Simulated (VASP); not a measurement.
**A VASP study of AlSiGeN (BLYP): structure first, properties next**

What structure does AlSiGeN take at this level, and what are its properties? The steps: rough relaxation of the start cell, relaxing cell and atoms (BLYP), single point with fields (BLYP), band structure (BLYP), density of states (BLYP) and vibrations at Γ (BLYP). The cell is invented: it takes the structure of a Materials Project entry for AlSiCN (space group 156 there), with some of its atoms replaced by other elements, volume scaled by an estimate. It may not be a known or stable phase. The atoms of the start are displaced at random from the sites of a P3m1 cell.

Program: VASP 6.6.1. Level of theory: BLYP; plane waves and PAW (Ge_d, Si, Al, N); invented cell. Results are calculated unless marked as measured.

### 1. Starting point

Before any relaxation, the start is as follows. The structure is triclinic, space group P1 (No. 1). The conventional cell has a = 3.266 Å, b = 3.266 Å, c = 5.311 Å, α = 90.00°, β = 90.00°, γ = 120.00°. Ge has 3 Si at 1.95 to 2.01 Å and 1 Al at 2.14 Å nearest. Nearest to Si lie 1 N at 1.91 Å and 3 Ge at 1.95 to 2.01 Å. Al has 3 N at 1.99 to 2.01 Å and 1 Ge at 2.14 Å nearest. Nearest to N lie 1 Si at 1.91 Å and 3 Al at 1.99 to 2.01 Å. It derives from AlSiCN. It takes the structure of a Materials Project entry for AlSiCN (space group 156 there), with some of its atoms replaced by other elements, volume scaled by an estimate. Farther neighbours and most contacts between anions are not listed.

Structure file:

```cif
data_structure
_symmetry_space_group_name_H-M 'P1'
_symmetry_Int_Tables_number 1
_cell_length_a 3.2664
_cell_length_b 3.2664
_cell_length_c 5.3109
_cell_angle_alpha 90.000
_cell_angle_beta 90.000
_cell_angle_gamma 120.000
_cell_volume 49.07
loop_
_atom_site_label
_atom_site_type_symbol
_atom_site_symmetry_multiplicity
_atom_site_Wyckoff_symbol
_atom_site_fract_x
_atom_site_fract_y
_atom_site_fract_z
_atom_site_occupancy
Ge1 Ge 1 a 0.66711 0.34070 0.10676 1
Si1 Si 1 a 0.00641 0.99890 0.99586 1
Al1 Al 1 a 0.66416 0.33285 0.51037 1
N1 N 1 a 0.00116 0.99854 0.63594 1
```

### 2. Rough relaxation of the start cell

The start is only an estimate, so a cheap relaxation brings it near a minimum before any careful run. BLYP comes from molecular chemistry and underbinds dense solids.

Input file INCAR:

```
SYSTEM = AlSiGeN
PREC = Normal
ENCUT = 520
EDIFF = 1E-05
NELM = 60
ISMEAR = -1
SIGMA = 0.05
LREAL = .FALSE.
ALGO = Fast
GGA = B5
ALDAX = 1
AGGAX = 1
AGGAC = 1
ALDAC = 0
NBANDS = 19
LORBIT = 11
LWAVE = .FALSE.
LCHARG = .FALSE.
KPAR = 2
IBRION = 2
NSW = 40
ISIF = 3
EDIFFG = -0.04
```

Input file POSCAR:

```
AlSiGeN
1.0
    3.2664390000      0.0000000000      0.0000000000
   -1.6332200000      2.8288190000      0.0000000000
    0.0000000000      0.0000000000      5.3109450000
Ge Si Al N
1 1 1 1
Direct
    0.6735850000      0.3328860000      0.1067610000
   -0.0075090000     -0.0064070000      0.9958560000
    0.6686900000      0.3358420000      0.5103710000
   -0.0026200000     -0.0011620000      0.6359420000
```

Input file KPOINTS:

```
Automatic mesh
0
Gamma
6 6 3
0 0 0
```

The projector-augmented-wave data sets are Ge_d, Si, Al and N (PBE family, release 64).

Launch:

```sh
$ mpirun -np 2 vasp_std
```

Log:

```text
[banner, memory and clock lines left out]
running    2 mpi-ranks, on    1 nodes
 distrk:  each k-point on    1 cores,    2 groups
 distr:  one band on    1 cores,    1 groups

 POSCAR found type information on POSCAR GeSiAlN
 POSCAR found :  4 types and       4 ions
|                                                                             |
|               ----> ADVICE to this user running VASP <----                  |
|                                                                             |
|     You enforced a specific xc type in the INCAR file but a different       |
|     [... a line on the potential file left out ...]
|     I HOPE YOU KNOW WHAT YOU ARE DOING!                                     |
|                                                                             |

 LDA part: xc-table for (Slater(with rela. corr.)+VWN5), standard interpolation
 POSCAR, INCAR and KPOINTS ok, starting setup
 FFT: planning ... GRIDC
 FFT: planning ... GRID_SOFT
 FFT: planning ... GRID
 WAVECAR not read
 entering main loop
       N       E                     dE             d eps       ncg     rms          rms(c)
DAV:   1     0.203499724760E+03    0.20350E+03   -0.12787E+04  2475   0.286E+03
DAV:   2     0.947161442306E+01   -0.19403E+03   -0.18466E+03  2291   0.650E+02
DAV:   3    -0.178540195865E+02   -0.27326E+02   -0.26969E+02  2405   0.136E+02
DAV:   4    -0.188869396595E+02   -0.10329E+01   -0.10312E+01  2753   0.285E+01
DAV:   5    -0.189047961675E+02   -0.17857E-01   -0.17855E-01  2557   0.410E+00    0.109E+01
RMM:   6    -0.163036101056E+02    0.26012E+01   -0.69875E+00  2460   0.124E+01    0.501E+00
RMM:   7    -0.161881146663E+02    0.11550E+00   -0.73767E-01  2532   0.641E+00    0.309E+00
RMM:   8    -0.161394601838E+02    0.48654E-01   -0.23887E-01  2457   0.329E+00    0.474E-01
RMM:   9    -0.161378403799E+02    0.16198E-02   -0.53297E-02  2518   0.148E+00    0.286E-01
RMM:  10    -0.161377438502E+02    0.96530E-04   -0.73617E-03  2646   0.700E-01    0.846E-02
RMM:  11    -0.161378487215E+02   -0.10487E-03   -0.13556E-03  2644   0.282E-01    0.607E-02
RMM:  12    -0.161378854621E+02   -0.36741E-04   -0.25343E-04  2368   0.127E-01    0.136E-02
RMM:  13    -0.161378886707E+02   -0.32087E-05   -0.76775E-05  2122   0.662E-02
   1 F= -.16137889E+02 E0= -.16137887E+02  d E =-.161379E+02
 curvature:   0.00 expect dE= 0.000E+00 dE for cont linesearch  0.000E+00
 trial: gam= 0.00000 g(F)=  0.497E+01 g(S)=  0.155E+02 ort = 0.000E+00 (trialstep = 0.100E+01)
 search vector abs. value=  0.204E+02
 bond charge predicted
       N       E                     dE             d eps       ncg     rms          rms(c)
DAV:   1    -0.766666226081E+02   -0.60529E+02   -0.32941E+03  2523   0.180E+03    0.469E+01
RMM:   2    -0.313663503620E+02    0.45300E+02   -0.18832E+02  2764   0.121E+02    0.238E+01
RMM:   3    -0.206139914653E+02    0.10752E+02   -0.91658E+01  2514   0.983E+01    0.110E+01
RMM:   4    -0.186078087607E+02    0.20062E+01   -0.13005E+01  2574   0.313E+01    0.606E+00
RMM:   5    -0.179131932941E+02    0.69462E+00   -0.37401E+00  2541   0.195E+01    0.160E+00
RMM:   6    -0.180236172734E+02   -0.11042E+00   -0.12852E+00  2902   0.841E+00    0.104E+00
RMM:   7    -0.180396873139E+02   -0.16070E-01   -0.16320E-01  2624   0.329E+00    0.582E-01
RMM:   8    -0.180379824466E+02    0.17049E-02   -0.11845E-01  2526   0.310E+00    0.403E-01
RMM:   9    -0.180336774992E+02    0.43049E-02   -0.27212E-02  2493   0.175E+00    0.111E-01
RMM:  10    -0.180345620588E+02   -0.88456E-03   -0.10135E-02  2896   0.719E-01    0.730E-02
RMM:  11    -0.180349041050E+02   -0.34205E-03   -0.21749E-03  3127   0.239E-01    0.657E-02
RMM:  12    -0.180349393623E+02   -0.35257E-04   -0.55391E-04  2482   0.699E-02    0.535E-02
RMM:  13    -0.180350405803E+02   -0.10122E-03   -0.43720E-04  2534   0.108E-01    0.165E-02
RMM:  14    -0.180350715553E+02   -0.30975E-04   -0.35375E-04  1895   0.357E-02    0.103E-02
RMM:  15    -0.180350806743E+02   -0.91190E-05   -0.95742E-05  1419   0.184E-02
   2 F= -.18035081E+02 E0= -.18029353E+02  d E =-.189719E+01
[... from here on, the cycles between the ionic steps are left out ...]
   3 F= -.20191218E+02 E0= -.20188812E+02  d E =-.405333E+01
   4 F= -.20203788E+02 E0= -.20201405E+02  d E =-.406590E+01
   5 F= -.20206294E+02 E0= -.20204029E+02  d E =-.406840E+01
   6 F= -.20356726E+02 E0= -.20354344E+02  d E =-.150433E+00
   7 F= -.20358790E+02 E0= -.20356137E+02  d E =-.152496E+00
   8 F= -.20391111E+02 E0= -.20389725E+02  d E =-.323210E-01
   9 F= -.20391132E+02 E0= -.20389746E+02  d E =-.323417E-01
  10 F= -.20393547E+02 E0= -.20392121E+02  d E =-.241566E-02
  11 F= -.20393738E+02 E0= -.20392328E+02  d E =-.260667E-02
 curvature:  -0.39 expect dE=-0.470E-03 dE for cont linesearch -0.824E-07
 trial: gam= 0.15151 g(F)=  0.742E-03 g(S)=  0.455E-03 ort =-0.430E-04 (trialstep = 0.837E+00)
 search vector abs. value=  0.139E-02
 bond charge predicted
       N       E                     dE             d eps       ncg     rms          rms(c)
DAV:   1    -0.203947118670E+02   -0.97571E-03   -0.16668E-01  2323   0.346E+00    0.164E-01
RMM:   2    -0.203943054434E+02    0.40642E-03   -0.27490E-03  2423   0.495E-01    0.758E-02
RMM:   3    -0.203942109554E+02    0.94488E-04   -0.64740E-04  2625   0.240E-01    0.304E-02
RMM:   4    -0.203941973393E+02    0.13616E-04   -0.14365E-04  2619   0.114E-01    0.117E-02
RMM:   5    -0.203941996069E+02   -0.22676E-05   -0.28719E-05  1712   0.482E-02
  12 F= -.20394200E+02 E0= -.20392772E+02  d E =-.461391E-03
 trial-energy change:   -0.000461  1 .order   -0.000478   -0.000996    0.000040
 step:   0.8047(harm=  0.8047)  dis= 0.00459  next Energy=   -20.394217 (dE=-0.479E-03)
 reached required accuracy - stopping structural energy minimisation
```

The job ended after 3.1 min (2 MPI ranks of AMD EPYC 7R43, shared host; peak memory 0.28 GiB).

The logs omit lines about the potential files and the build; timing stands in the text.

Parts of OUTCAR (step 2):

```text
ion  position               nearest neighbor table
   1  0.674  0.333  0.107-   2 1.95   2 1.96   2 2.01   3 2.14
   2  0.992  0.994  0.996-   4 1.91   1 1.95   1 1.96   1 2.01   3 3.18   3 3.19   3 3.21
   3  0.669  0.336  0.510-   4 1.99   4 2.00   4 2.01   1 2.14   2 3.18   2 3.19   2 3.21
   4  0.997  0.999  0.636-   2 1.91   3 1.99   3 2.00   3 2.01

  LATTYP: Found a hexagonal cell.
 ALAT       =     3.2664390000
 C/A-ratio  =     1.6259128060

 Subroutine GETGRP returns: Found  1 space group operations
 (whereof  1 operations were pure point group operations)

The static configuration has the point symmetry C_1 .

 Found     56 irreducible k-points:

   k-points           NKPTS =     56   k-points in BZ     NKDIM =     56   number of bands    NBANDS=     19

   dimension x,y,z NGX =    18 NGY =   18 NGZ =   30
   dimension x,y,z NGXF=    36 NGYF=   36 NGZF=   60

   ENCUT  =  520.0 eV  38.22 Ry    6.18 a.u.   6.07  6.07  9.87*2*pi/ulx,y,z

   NELECT =      26.0000    total number of electrons

 k-points in reciprocal lattice and weights: Automatic mesh
   0.00000000  0.00000000  0.00000000       0.009
   0.16666667 -0.00000000  0.00000000       0.019
   0.00000000  0.16666667  0.00000000       0.019
  -0.16666667  0.16666667  0.00000000       0.019
   0.33333333  0.00000000  0.00000000       0.019
   0.00000000  0.33333333  0.00000000       0.019
  -0.33333333  0.33333333  0.00000000       0.019
   0.50000000  0.00000000  0.00000000       0.009
   0.00000000  0.50000000  0.00000000       0.009
[...]
0.33333333  0.33333333  0.33333333       0.019
  -0.33333333 -0.33333333  0.33333333       0.019

 average (electrostatic) potential at core
       1 -71.7904       2 -83.1122       3 -75.2968       4 -62.7798

 E-fermi :   7.0799

 k-point     1 :       0.0000    0.0000    0.0000
  band No.  band energies     occupation
    ...
      8      -0.8860      2.00000
      9       2.9883      2.00000
     10       2.9979      2.00000
     11       4.8347      2.00000
     12       5.8792      2.00000
     13       7.5263      0.00027
     14       7.5302      0.00025
     15      10.6507      0.00000
     16      10.7723      0.00000
     17      10.7931      0.00000
    ...

 k-point     2 :       0.1667   -0.0000    0.0000
  band No.  band energies     occupation
    ...
     10       2.7849      2.00000
     11       4.7009      2.00000
     12       5.2039      2.00000
     13       6.8544      1.97827
     14       6.9960      1.68571
     15       9.9128      0.00000
     16      11.6074      0.00000
     17      11.7204      0.00000
     18      12.2876      0.00000
     19      13.2491      0.00000

 k-point     3 :       0.0000    0.1667    0.0000
  band No.  band energies     occupation
    ...
     10       2.7901      2.00000
     11       4.7013      2.00000
     12       5.2068      2.00000
     13       6.8528      1.97894
     14       6.9941      1.69569
     15       9.9135      0.00000
     16      11.6012      0.00000
     17      11.7201      0.00000
     18      12.2901      0.00000
     19      13.2521      0.00000

  Total        0.0067900      0.0149971     -0.0486617     -0.0018033     -0.0040728     -0.0025323
  in kB        0.1646984      0.3637683     -1.1803358     -0.0437406     -0.0987886     -0.0614240
  external PRESSURE =      -0.2172897 kB  Pullay stress =       0.0000000 kB

  energy-cutoff  :      520.00
  volume of cell :       66.05
      direct lattice vectors                 reciprocal lattice vectors
     3.587399533 -0.000687447 -0.000163240     0.278784322  0.161095485  0.000018747
    -1.794292961  3.105119491  0.000947600     0.000061718  0.322084479 -0.000056436
    -0.000999359  0.001039327  5.930374679     0.000007664 -0.000047031  0.168623419

 POSITION                                       TOTAL-FORCE (eV/Angst)
 -----------------------------------------------------------------------------------
      1.79798      1.02511      0.72194        -0.005744      0.002414     -0.016405
      1.79579      3.09710      5.60171        -0.002989      0.010635      0.016290
      1.79126      1.03704      3.24871         0.004299     -0.011887      0.006417
      1.79156      3.10401      3.76661         0.004435     -0.001162     -0.006302
 -----------------------------------------------------------------------------------
    total drift:                               -0.001441     -0.001366     -0.008908

  FREE ENERGIE OF THE ION-ELECTRON SYSTEM (eV)
  ---------------------------------------------------
  free  energy   TOTEN  =       -20.3941996069 eV

  energy  without entropy=      -20.3913437280  energy(sigma->0) =      -20.39277167

 reached required accuracy - stopping structural energy minimisation

 total charge
# of ion       s       p       d       tot
------------------------------------------
    1        1.129   1.470  10.032  12.631
    2        0.743   0.941   0.000   1.684
    3        0.367   0.296   0.000   0.663
    4        1.249   2.436   0.000   3.685
--------------------------------------------------
tot          3.488   5.143  10.032  18.663

[... 3 further parts left out ...]
```

The k-mesh is coarse for a metal. This relaxation is a rough one on cheap settings, only to bring the start near its minimum. The PAW data sets were made with PBE, which is usual practice but a small mismatch for other functionals. After so large a change of volume the plane waves of the start cell no longer fit, so the final stress carries a basis-set error.

The steps of the relaxation:

```csv
step,energy less that of the first step (eV),largest force (eV/Å),pressure (GPa),volume (Å³)
1,0.0000,8.1167,66.36,49.07
2,-1.8972,1.6640,-15.35,94.55
3,-4.0533,1.2552,-2.90,68.77
4,-4.0659,1.3438,-1.61,67.79
5,-4.0684,1.4368,-0.48,66.97
6,-4.2188,0.7646,-1.58,67.38
7,-4.2209,0.6781,-1.61,67.34
8,-4.2532,0.2416,0.40,65.98
9,-4.2532,0.2520,0.51,65.95
10,-4.2557,0.0808,-0.08,66.23
11,-4.2558,0.0978,-0.19,66.17
12,-4.2563,0.0197,-0.02,66.05
```

```csv
cell as run,before,after,change
a (Å),3.266,3.587,+9.8 %
b (Å),3.266,3.586,+9.8 %
c (Å),5.311,5.930,+11.7 %
α (°),90.00,89.97,-0.0 %
β (°),90.00,90.01,+0.0 %
γ (°),120.00,120.03,+0.0 %
volume (Å³/atom),12.27,16.51,+34.6 %
```

The atoms that moved most (Å, as changes of fractional coordinates times the final cell):

```csv
atom,dx,dy,dz,length
Si2,0.019,0.012,-0.305,0.306
Al3,-0.004,-0.006,0.222,0.222
Ge1,-0.021,-0.008,0.089,0.091
N4,0.006,0.003,-0.006,0.009
```

The relaxed structure:

```
Ge Si Al N
1.0
     3.58740   -0.00069   -0.00016
    -1.79429    3.10512    0.00095
    -0.00100    0.00104    5.93037
Ge Si Al N
1 1 1 1
Direct
  0.66640 0.33024 0.12170
  0.99967 0.99732 0.94445
  0.66650 0.33394 0.54777
  0.99957 0.99965 0.63501
```

Numbers from this step:

```
electrons                              : 26
bands                                  : 19
irreducible k-points                   : 56
symmetry operations                    : 1
free energy (TOTEN)                    : -20.39 eV
energy at zero smearing                : -20.39 eV
Fermi energy                           : 7.080 eV
pressure                               : -0.02173 GPa
metallic, judged on the points sampled : yes
SCF cycles over all ionic steps        : 93
```

It ends with a largest force of 0.020 eV/Å and a pressure of -0.02 GPa.

[end of part 1 of 4]

[Lines on the potential files, build, host, timing and source positions are cut from VASP's logs without a mark.]

[Logs are printed without paths, hosts, clocks, repeated set-up lines and the standing remarks that a program may print on its own settings, such as how far it seeks lower states.]

[Hosts, paths, dates, database ids (printed as entryN), source tags and the programs' standing remarks are cut or masked in the printed files.]

[A measured line is paired with the nearest computed mode of its activity, which favours agreement.]

[In band tables of VASP the shares of atoms and orbitals are scaled to a sum of 1 inside the atoms' spheres.]
